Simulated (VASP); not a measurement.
Calculation: PBEsol GGA, VASP's PBE PAW potentials (set 64) (plane waves; VASP).

A VASP calculation is set up with these files.

INCAR:
```
# general
SYSTEM   =  RuSi
PREC     =  Accurate
ENCUT    =  400
LREAL    =  F
LASPH    =  T

# electronic loop
EDIFF    =  1E-6
NELM     =  100
ALGO     =  Normal
LMAXMIX  =  4

# smearing
ISMEAR   =  1
SIGMA    =  0.1

# functional
GGA      =  PS

# ions
IBRION   =  2
NSW      =  60
ISIF     =  3
EDIFFG   =  -0.01

# output
LWAVE    =  F
LCHARG   =  F
```

POSCAR:
```
RuSi
1
    3.3410000000     0.0000000000     0.0000000000
    0.0000000000     3.3410000000     0.0000000000
    0.0000000000     0.0000000000     3.3410000000
Ru Si
1 1
Direct
  0.0000000000   0.0000000000   0.0000000000
  0.5000000000   0.5000000000   0.5000000000
```

**KPOINTS**
```
Automatic mesh
0
G
 10 10 10
0 0 0
```

POTCAR, in this order: Ru_pv Si (PBE.64 set). Program: vasp_std.

Energy and stress use the plane-wave basis of the starting cell.

Question: What does the run give for the energy per atom (σ→0), volume per atom, band gap (on the k-mesh)?

Answer: 
energy per atom (σ→0): -8.685 eV/atom
band gap (on the k-mesh): none (metal, semimetal or under 0.01 eV)
volume per atom: 12.33 Å^3/atom

OSZICAR:
```
...
  14 F= -.17369181E+02 E0= -.17368984E+02  d E =-.528369E-03
       N       E                     dE             d eps       ncg     rms          rms(c)
DAV:   1    -0.173698927072E+02   -0.71189E-03   -0.10378E-02  1481   0.140E+00    0.255E-01
DAV:   2    -0.173693360376E+02    0.55667E-03   -0.37954E-03  1481   0.728E-01    0.867E-02
DAV:   3    -0.173692347971E+02    0.10124E-03   -0.26910E-04  1461   0.191E-01    0.186E-02
DAV:   4    -0.173692287548E+02    0.60423E-05   -0.30748E-05  1481   0.459E-02    0.848E-03
DAV:   5    -0.173692286504E+02    0.10433E-06   -0.45878E-07   953   0.684E-03
  15 F= -.17369229E+02 E0= -.17369021E+02  d E =-.576405E-03
```

The structure was generated: RuSi was put into the CsCl type type (Pm-3m), which need not be its known phase. This run relaxes it. Symmetry was kept, so distortions that lower it aren't found.
